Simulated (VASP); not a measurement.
# Nb3Sn with PBEsol: from relaxation to properties, part 2 of 7

Wanted: the relaxed cell of Nb3Sn and its properties. The start is a cell from a database of measured crystal structures.

VASP 6.6.1; PBEsol; plane waves and PAW (Nb_sv, Sn_d).

Still holding for the runs below: The k-mesh is coarse for a metal.

So far. Step 2 (Full relaxation (PBEsol)): It ends with forces that vanish by symmetry and a pressure of -0.04 GPa. The volume lies -1.8 % from that of the database's start, which holds the thermal and zero-point expansion of its experiment.

## (3) Second relaxation

A relaxation keeps the plane waves of the cell it began with, so it is repeated from the new cell, on a basis made for it.

The input, INCAR:

```
SYSTEM = Nb3Sn
PREC = Accurate
ENCUT = 400
EDIFF = 1E-06
NELM = 100
ISMEAR = 1
SIGMA = 0.2
LREAL = .FALSE.
ALGO = Normal
GGA = PS
NBANDS = 65
LASPH = .TRUE.
LORBIT = 11
LWAVE = .FALSE.
LCHARG = .FALSE.
KPAR = 4
IBRION = 2
NSW = 60
ISIF = 3
EDIFFG = -0.01
```

The input, POSCAR:

```
Nb3Sn
1.0
    5.2498892567      0.0000000000      0.0000000000
    0.0000000000      5.2498892567      0.0000000000
    0.0000000000      0.0000000000      5.2498892567
Nb Sn
6 2
Direct
    0.2500000000      0.0000000000      0.5000000000
    0.5000000000      0.7500000000      0.0000000000
    0.7500000000      0.0000000000      0.5000000000
    0.5000000000      0.2500000000      0.0000000000
    0.0000000000      0.5000000000      0.7500000000
    0.0000000000      0.5000000000      0.2500000000
    0.0000000000      0.0000000000      0.0000000000
    0.5000000000      0.5000000000      0.5000000000
```

The input, KPOINTS:

```
Automatic mesh
0
Gamma
4 4 4
0 0 0
```

The projector-augmented-wave data sets are Nb_sv and Sn_d (PBE family, release 64).

The run is started by

```
mpirun -np 4 vasp_std
```

Output:

```text
[banner, memory and clock lines left out]
running    4 mpi-ranks, on    1 nodes
 distrk:  each k-point on    1 cores,    4 groups
 distr:  one band on    1 cores,    1 groups

 POSCAR found type information on POSCAR NbSn
 POSCAR found :  2 types and       8 ions
 [... a notice as in an earlier step ...]

 LDA part: xc-table for (Slater+PW92), standard interpolation
 POSCAR, INCAR and KPOINTS ok, starting setup
 FFT: planning ... GRIDC
 FFT: planning ... GRID_SOFT
 FFT: planning ... GRID
 WAVECAR not read
 entering main loop
       N       E                     dE             d eps       ncg     rms          rms(c)
DAV:   1     0.155770822978E+04    0.15577E+04   -0.44830E+04  1356   0.186E+03
DAV:   2     0.164307098523E+03   -0.13934E+04   -0.13599E+04  1316   0.685E+02
DAV:   3    -0.522585920296E+02   -0.21657E+03   -0.20721E+03  1721   0.231E+02
DAV:   4    -0.772667865907E+02   -0.25008E+02   -0.24366E+02  1960   0.706E+01
DAV:   5    -0.793567632928E+02   -0.20900E+01   -0.20766E+01  2368   0.180E+01    0.194E+01
DAV:   6    -0.762909013512E+02    0.30659E+01   -0.85829E+00  1800   0.143E+01    0.639E+00
DAV:   7    -0.759750107564E+02    0.31589E+00   -0.20532E+00  2032   0.663E+00    0.261E+00
DAV:   8    -0.759654331422E+02    0.95776E-02   -0.19168E-01  2056   0.222E+00    0.831E-01
DAV:   9    -0.759659332842E+02   -0.50014E-03   -0.28572E-02  1952   0.903E-01    0.328E-01
DAV:  10    -0.759662207249E+02   -0.28744E-03   -0.43906E-03  1984   0.335E-01    0.451E-02
DAV:  11    -0.759661999865E+02    0.20738E-04   -0.37553E-04  1848   0.112E-01    0.280E-02
DAV:  12    -0.759661907450E+02    0.92416E-05   -0.32804E-05  2176   0.301E-02    0.457E-03
DAV:  13    -0.759661899748E+02    0.77014E-06   -0.18640E-06  1160   0.776E-03
   1 F= -.75966190E+02 E0= -.75954610E+02  d E =-.759662E+02
 curvature:   0.00 expect dE= 0.000E+00 dE for cont linesearch  0.000E+00
 trial: gam= 0.00000 g(F)=  0.205E-47 g(S)=  0.578E-04 ort = 0.000E+00 (trialstep = 0.100E+01)
 search vector abs. value=  0.578E-04
 reached required accuracy - stopping structural energy minimisation
```

Wall time 28 s (4 MPI ranks of AMD EPYC 7R32 (Zen 2), shared host); peak memory 0.81 GiB.

From OUTCAR (step 3):

```text
  LATTYP: Found a simple cubic cell.
 ALAT       =     5.2498892567

 Found     10 irreducible k-points:

   ENCUT  =  400.0 eV  29.40 Ry    5.42 a.u.   8.56  8.56  8.56*2*pi/ulx,y,z

   NELECT =     106.0000    total number of electrons

 E-fermi :  11.5924

 k-point     1 :       0.0000    0.0000    0.0000
  band No.  band energies     occupation
    ...
     50      11.0164      2.00036
     51      11.0164      2.00036
     52      11.0164      2.00036
     53      11.5029      1.67964
     54      11.5029      1.67964
     55      14.0062     -0.00000
     56      14.0062     -0.00000
     57      14.0062     -0.00000
     58      14.1344     -0.00000
     59      15.1586     -0.00000
    ...

 k-point     2 :       0.2500    0.0000    0.0000
  band No.  band energies     occupation
    ...
     50      10.9630      2.00008
     51      11.0456      2.00076
     52      11.0456      2.00076
     53      11.5773      1.12715
     54      11.5835      1.07449
     55      13.3107     -0.00000
     56      13.8212     -0.00000
     57      13.8212     -0.00000
     58      14.5900     -0.00000
     59      14.6172     -0.00000
    ...

  Total       -0.0565392     -0.0565392     -0.0565392      0.0000000      0.0000000      0.0000000
  in kB       -0.6260508     -0.6260508     -0.6260508      0.0000000      0.0000000      0.0000000
  external PRESSURE =      -0.6260508 kB  Pullay stress =       0.0000000 kB

  energy-cutoff  :      400.00
  volume of cell :      144.69
      direct lattice vectors                 reciprocal lattice vectors
     5.249889257  0.000000000  0.000000000     0.190480208  0.000000000  0.000000000
     0.000000000  5.249889257  0.000000000     0.000000000  0.190480208  0.000000000
     0.000000000  0.000000000  5.249889257     0.000000000  0.000000000  0.190480208

 POSITION                                       TOTAL-FORCE (eV/Angst)
 -----------------------------------------------------------------------------------
      1.31247      0.00000      2.62494        -0.000000      0.000000     -0.000000
      2.62494      3.93742      0.00000         0.000000      0.000000     -0.000000
      3.93742      0.00000      2.62494         0.000000      0.000000      0.000000
      2.62494      1.31247      0.00000        -0.000000     -0.000000     -0.000000
      0.00000      2.62494      3.93742         0.000000     -0.000000     -0.000000
      0.00000      2.62494      1.31247        -0.000000      0.000000      0.000000
      0.00000      0.00000      0.00000         0.000000     -0.000000      0.000000
      2.62494      2.62494      2.62494         0.000000     -0.000000      0.000000
 -----------------------------------------------------------------------------------
    total drift:                                0.000000      0.000000     -0.000000

  FREE ENERGIE OF THE ION-ELECTRON SYSTEM (eV)
  ---------------------------------------------------
  free  energy   TOTEN  =       -75.9661899748 eV

  energy  without entropy=      -75.9314505787  energy(sigma->0) =      -75.95461018

 total charge
# of ion       s       p       d       tot
------------------------------------------
    1        2.187   6.001   2.547  10.734
    2        2.187   6.001   2.547  10.734
    3        2.187   6.001   2.547  10.734
    4        2.187   6.001   2.547  10.734
    5        2.187   6.001   2.547  10.734
    6        2.187   6.001   2.547  10.734
    7        1.089   1.478  10.067  12.633
    8        1.089   1.478  10.067  12.633
--------------------------------------------------
tot         15.297  38.962  35.413  89.672

[... 6 parts as in an earlier step ...]

[... 6 further parts left out ...]
```

CONTCAR:

```
Nb3Sn
   1.00000000000000
     5.2498892567000004    0.0000000000000000    0.0000000000000000
     0.0000000000000000    5.2498892567000004    0.0000000000000000
     0.0000000000000000    0.0000000000000000    5.2498892567000004
  Nb              Sn
     6     2
Direct
     0.2500000000000000    0.0000000000000000    0.5000000000000000
     0.5000000000000000    0.7500000000000000    0.0000000000000000
     0.7500000000000000    0.0000000000000000    0.5000000000000000
     0.5000000000000000    0.2500000000000000    0.0000000000000000
     0.0000000000000000    0.5000000000000000    0.7500000000000000
     0.0000000000000000    0.5000000000000000    0.2500000000000000
     0.0000000000000000    0.0000000000000000    0.0000000000000000
     0.5000000000000000    0.5000000000000000    0.5000000000000000
```

Little changed from the start: no atom moved by 0.005 Å and no cell edge by 0.1 %.

This step gave:

- free energy (TOTEN): -75.9662 eV
- energy at zero smearing: -75.9546 eV
- pressure: -0.06261 GPa
- SCF cycles over all ionic steps: 13

It ends with forces that vanish by symmetry and a pressure of -0.06 GPa. The volume moved by under 0.01 %: the run met its threshold at the first step.

## (4) Single point with fields (PBEsol)

A single point on the relaxed cell gives a clean self-consistent state, with density, ELF and potential written out.

Edit INCAR of step 3 so:

```diff
@@ -14,7 +14,5 @@
 LWAVE = .FALSE.
-LCHARG = .FALSE.
-KPAR = 4
-IBRION = 2
-NSW = 60
-ISIF = 3
-EDIFFG = -0.01
+LCHARG = .TRUE.
+ISIF = 2
+LELF = .TRUE.
+LVHAR = .TRUE.
```

POSCAR is that of step 3.

KPOINTS is that of step 3.

The run is started by

```
mpirun -np 4 vasp_std
```

Output:

```text
[banner, memory and clock lines left out]
running    4 mpi-ranks, on    1 nodes
 distrk:  each k-point on    4 cores,    1 groups
 distr:  one band on    1 cores,    4 groups

 POSCAR found type information on POSCAR NbSn
 POSCAR found :  2 types and       8 ions
 [... a notice as in an earlier step ...]

 LDA part: xc-table for (Slater+PW92), standard interpolation
|                                                                             |
|           W    W    AA    RRRRR   N    N  II  N    N   GGGG   !!!           |
|           W    W   A  A   R    R  NN   N  II  NN   N  G    G  !!!           |
|           W    W  A    A  R    R  N N  N  II  N N  N  G       !!!           |
|           W WW W  AAAAAA  RRRRR   N  N N  II  N  N N  G  GGG   !            |
|           WW  WW  A    A  R   R   N   NN  II  N   NN  G    G                |
|           W    W  A    A  R    R  N    N  II  N    N   GGGG   !!!           |
|                                                                             |
|     The number of bands has been changed from the values supplied in        |
|     The orbitals not found in the WAVECAR file will be initialized with     |
|     random numbers, which is usually adequate. For correlated               |
|     calculations, however, you should redo the groundstate calculation.     |
|     I found NBANDS = 65. Now, NBANDS = 68.                                  |
|                                                                             |

 POSCAR, INCAR and KPOINTS ok, starting setup
 FFT: planning ... GRIDC
 FFT: planning ... GRID_SOFT
 FFT: planning ... GRID
 WAVECAR not read
 entering main loop
       N       E                     dE             d eps       ncg     rms          rms(c)
DAV:   1     0.153592721479E+04    0.15359E+04   -0.43956E+04  1448   0.178E+03
DAV:   2     0.155889845266E+03   -0.13800E+04   -0.13393E+04  1368   0.664E+02
DAV:   3    -0.542085523309E+02   -0.21010E+03   -0.20078E+03  1844   0.219E+02
DAV:   4    -0.774458605586E+02   -0.23237E+02   -0.22692E+02  2016   0.672E+01
DAV:   5    -0.793720983390E+02   -0.19262E+01   -0.19151E+01  2508   0.167E+01    0.194E+01
DAV:   6    -0.762960944099E+02    0.30760E+01   -0.81005E+00  1880   0.135E+01    0.641E+00
DAV:   7    -0.759755564642E+02    0.32054E+00   -0.20875E+00  2144   0.643E+00    0.262E+00
DAV:   8    -0.759658547616E+02    0.97017E-02   -0.16575E-01  2128   0.195E+00    0.993E-01
DAV:   9    -0.759660030567E+02   -0.14830E-03   -0.24304E-02  2016   0.822E-01    0.302E-01
DAV:  10    -0.759662033425E+02   -0.20029E-03   -0.38515E-03  2000   0.318E-01    0.403E-02
DAV:  11    -0.759661997373E+02    0.36052E-05   -0.33964E-04  2096   0.105E-01    0.285E-02
DAV:  12    -0.759661909153E+02    0.88220E-05   -0.25869E-05  2312   0.242E-02    0.499E-03
DAV:  13    -0.759661899602E+02    0.95514E-06   -0.14338E-06  1272   0.630E-03
   1 F= -.75966190E+02 E0= -.75954610E+02  d E =-.347394E-01
```

Elapsed: 27 s, on 4 MPI ranks; peak memory 0.47 GiB.

From OUTCAR (step 4):

```text
 Found     10 irreducible k-points:

   k-points           NKPTS =     10   k-points in BZ     NKDIM =     10   number of bands    NBANDS=     68

   NELECT =     106.0000    total number of electrons

 E-fermi :  11.5924

 k-point     1 :       0.0000    0.0000    0.0000
  band No.  band energies     occupation
    ...
     50      11.0164      2.00036
     51      11.0164      2.00036
     52      11.0164      2.00036
     53      11.5029      1.67965
     54      11.5029      1.67965
     55      14.0062     -0.00000
     56      14.0062     -0.00000
     57      14.0062     -0.00000
     58      14.1344     -0.00000
     59      15.1551     -0.00000
    ...

 k-point     2 :       0.2500    0.0000    0.0000
  band No.  band energies     occupation
    ...
     50      10.9630      2.00008
     51      11.0456      2.00076
     52      11.0456      2.00076
     53      11.5773      1.12715
     54      11.5835      1.07450
     55      13.3107     -0.00000
     56      13.8213     -0.00000
     57      13.8213     -0.00000
     58      14.5885     -0.00000
     59      14.6170     -0.00000
    ...

  Total       -0.0626167     -0.0626167     -0.0626167     -0.0000000      0.0000000      0.0000000
  in kB       -0.6933461     -0.6933461     -0.6933461     -0.0000000      0.0000000      0.0000000
  external PRESSURE =      -0.6933461 kB  Pullay stress =       0.0000000 kB

 POSITION                                       TOTAL-FORCE (eV/Angst)
 -----------------------------------------------------------------------------------
      1.31247      0.00000      2.62494        -0.000000     -0.000000     -0.000000
      2.62494      3.93742      0.00000        -0.000000     -0.000000     -0.000000
      3.93742      0.00000      2.62494         0.000000      0.000000      0.000000
      2.62494      1.31247      0.00000        -0.000000      0.000000     -0.000000
      0.00000      2.62494      3.93742         0.000000     -0.000000      0.000000
      0.00000      2.62494      1.31247        -0.000000      0.000000      0.000000
      0.00000      0.00000      0.00000        -0.000000     -0.000000      0.000000
      2.62494      2.62494      2.62494        -0.000000     -0.000000      0.000000
 -----------------------------------------------------------------------------------
    total drift:                                0.000000      0.000000     -0.000000

  FREE ENERGIE OF THE ION-ELECTRON SYSTEM (eV)
  ---------------------------------------------------
  free  energy   TOTEN  =       -75.9661899602 eV

  energy  without entropy=      -75.9314505705  energy(sigma->0) =      -75.95461016

 total charge
# of ion       s       p       d       tot
------------------------------------------
    1        2.187   6.001   2.547  10.734
    2        2.187   6.001   2.547  10.734
    3        2.187   6.001   2.547  10.734
    4        2.187   6.001   2.547  10.734
    5        2.187   6.001   2.547  10.734
    6        2.187   6.001   2.547  10.734
    7        1.089   1.478  10.067  12.633
    8        1.089   1.478  10.067  12.633
--------------------------------------------------
tot         15.297  38.961  35.413  89.672

[... 10 parts as in an earlier step ...]

[... 3 further parts left out ...]
```

Numbers from this step:

```yaml
scf_cycles: 13
bands: 68
pressure: -0.06933 GPa
```

Valence electrons inside each PAW sphere by angular momentum. Sphere charges, by row:

```
atom  s (e)  p (e)  d (e)  tot (e)
 Nb1  2.187  6.001  2.547    10.73
 Nb2  2.187  6.001  2.547    10.73
 Nb3  2.187  6.001  2.547    10.73
 Nb4  2.187  6.001  2.547    10.73
 Nb5  2.187  6.001  2.547    10.73
 Nb6  2.187  6.001  2.547    10.73
 Sn7  1.089  1.478  10.07    12.63
 Sn8  1.089  1.478  10.07    12.63
```

ELF in the ac plane at fractional y = 0.000, with atoms of Nb and Sn within 0.2 Å of it. It is the smooth field of the valence electrons, not physical close to the nuclei.

Values, 14 rows by 14 columns, each cell a mean:
```
0.07 0.18 0.40 0.42 0.40 0.31 0.30 0.30 0.30 0.34 0.43 0.41 0.32 0.09
0.28 0.38 0.40 0.45 0.45 0.39 0.36 0.35 0.37 0.42 0.48 0.41 0.41 0.32
0.41 0.38 0.35 0.36 0.40 0.45 0.48 0.49 0.47 0.43 0.38 0.36 0.36 0.40
0.40 0.29 0.19 0.18 0.21 0.31 0.47 0.53 0.39 0.25 0.20 0.18 0.22 0.35
0.30 0.20 0.33 0.49 0.43 0.27 0.31 0.37 0.26 0.34 0.49 0.43 0.23 0.24
0.27 0.38 0.63 0.71 0.67 0.51 0.31 0.30 0.38 0.61 0.70 0.69 0.53 0.28
0.30 0.53 0.67 0.68 0.67 0.64 0.39 0.31 0.52 0.67 0.68 0.67 0.65 0.38
0.29 0.48 0.67 0.70 0.68 0.60 0.35 0.30 0.47 0.66 0.70 0.69 0.61 0.33
0.27 0.26 0.50 0.65 0.59 0.38 0.28 0.32 0.29 0.49 0.64 0.61 0.38 0.23
0.36 0.22 0.19 0.27 0.25 0.24 0.39 0.46 0.30 0.23 0.28 0.23 0.17 0.29
0.41 0.35 0.28 0.25 0.30 0.41 0.51 0.54 0.47 0.35 0.27 0.26 0.31 0.38
0.39 0.41 0.38 0.44 0.46 0.44 0.42 0.41 0.43 0.45 0.46 0.41 0.39 0.40
0.13 0.28 0.41 0.43 0.42 0.34 0.32 0.32 0.32 0.38 0.45 0.41 0.38 0.18
0.14 0.13 0.39 0.41 0.38 0.30 0.29 0.30 0.29 0.33 0.42 0.41 0.28 0.07
```
Columns run along a (5.2 Å), rows up along c (5.2 Å). Atoms in or near the plane, at fractional coordinates: Nb at (0.25, 0.50), Nb at (0.75, 0.50), Sn at (0.00, 0.00).

Electrostatic potential energy in the ac plane at fractional y = 0.000, with atoms of Nb and Sn within 0.2 Å of it. With pseudopotentials it is smooth inside the atoms' cores, unlike the true potential.

Values in eV, 14 rows by 14 columns, each cell a mean:
```
-78 -71 -29  -3   0  -2  -4  -5  -3  -1  -1 -11 -52 -78
-59 -39 -11  -1   1   0  -1  -1   0   1   1  -3 -24 -52
-14  -7  -2   0   1   2   1   1   2   1   1  -1  -4 -11
 -2  -2  -4  -5  -3  -1   1   2   1  -2  -4  -4  -3  -2
 -2  -6 -21 -32 -28 -12  -2   0  -5 -20 -32 -29 -13  -3
 -4 -21 -50 -64 -60 -36  -9  -4 -20 -50 -64 -60 -37  -9
 -6 -32 -64 -76 -72 -50 -16  -7 -31 -64 -76 -73 -51 -15
 -5 -27 -59 -72 -68 -45 -13  -6 -27 -59 -72 -68 -46 -12
 -3 -12 -36 -50 -45 -24  -5  -2 -12 -35 -50 -45 -24  -5
 -1  -3  -9 -15 -12  -4   0   1  -1  -8 -14 -13  -5  -2
 -4  -3  -2  -1   0   1   2   2   1   0  -1  -2  -2  -4
-35 -21  -5   0   1   1   1   0   1   1   1  -1 -11 -29
-75 -59 -21  -2   0  -1  -3  -3  -2   0   0  -7 -39 -71
-78 -75 -35  -4  -1  -2  -5  -5  -4  -1  -1 -14 -59 -78
```
Columns run along a (5.2 Å; values clipped at the 3rd and 97th percentile), rows up along c (5.2 Å). Atoms in or near the plane, at fractional coordinates: Nb at (0.25, 0.50), Nb at (0.75, 0.50), Sn at (0.00, 0.00).

Valence density in the ac plane at fractional y = 0.000, with atoms of Nb and Sn within 0.2 Å of it. It is the smooth field of the valence electrons, not physical close to the nuclei.

Values in e/Å³, 14 rows by 14 columns, each cell a mean:
```
 9  4  1  0  0  0  0  0  0  0  0  0  2  7
 3  1  0  0  0  0  0  0  0  0  0  0  1  2
 1  0  0  0  0  0  0  0  0  0  0  0  0  0
 0  0  0  0  0  0  0  0  0  0  0  0  0  0
 0  0  1  1  1  1  0  0  0  1  1  1  1  0
 0  1  3  4  4  2  1  0  1  3  4  4  2  0
 0  1  4  7  6  3  1  0  1  4  7  6  3  1
 0  1  4  6  5  2  1  0  1  4  6  5  2  1
 0  1  2  3  2  1  0  0  1  2  3  2  1  0
 0  0  0  1  1  0  0  0  0  0  1  1  0  0
 0  0  0  0  0  0  0  0  0  0  0  0  0  0
 1  1  0  0  0  0  0  0  0  0  0  0  0  1
 6  3  1  0  0  0  0  0  0  0  0  0  1  4
11  6  1  0  0  0  0  0  0  0  0  1  3  9
```
Columns run along a (5.2 Å), rows up along c (5.2 Å). Atoms in or near the plane, at fractional coordinates: Nb at (0.25, 0.50), Nb at (0.75, 0.50), Sn at (0.00, 0.00).

In this run the pressure is -0.07 GPa, small enough to go on.

[end of part 2 of 7]

[Lines on the potential files, build, host, timing and source positions are cut from VASP's logs without a mark.]

[Logs are printed without paths, hosts, clocks, repeated set-up lines and the standing remarks that a program may print on its own settings, such as how far it seeks lower states.]

[Hosts, paths, dates, database ids (printed as entryN), source tags and the programs' standing remarks are cut or masked in the printed files.]

[A measured line is paired with the nearest computed mode of its activity, which favours agreement.]

[In band tables of VASP the shares of atoms and orbitals are scaled to a sum of 1 inside the atoms' spheres.]
